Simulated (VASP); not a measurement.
OSZICAR of a VASP run on CsBr:

OSZICAR:
```
       N       E                     dE             d eps       ncg     rms          rms(c)
DAV:   1    -0.176402068441E+02   -0.17640E+02   -0.19180E-06   440   0.354E-03    0.258E-04
DAV:   2    -0.176402068469E+02   -0.28363E-08   -0.67984E-08   360   0.111E-03    0.245E-04
DAV:   3    -0.176402068456E+02    0.13497E-08   -0.97817E-09   340   0.405E-04    0.204E-04
DAV:   4    -0.176402068442E+02    0.13347E-08   -0.11383E-08   348   0.510E-04
   1 F= -.17640207E+02 E0= -.17640207E+02  d E =-.273556E-17
```

Question: Which electronic solver shows in the log?

Answer: It is blocked Davidson (ALGO = Normal, or the opening steps of other solvers). The INCAR had ALGO = Normal.

Question: Can the final energy be trusted as converged?

Answer: Self-consistency was reached. It stopped with EDIFF = 1E-6, NELM = 100 (PBE GGA, plane waves, VASP's PBE PAW potentials (set 64)).

The cell is a thin slab with vacuum, built from CsBr (CsCl type): (110) face.
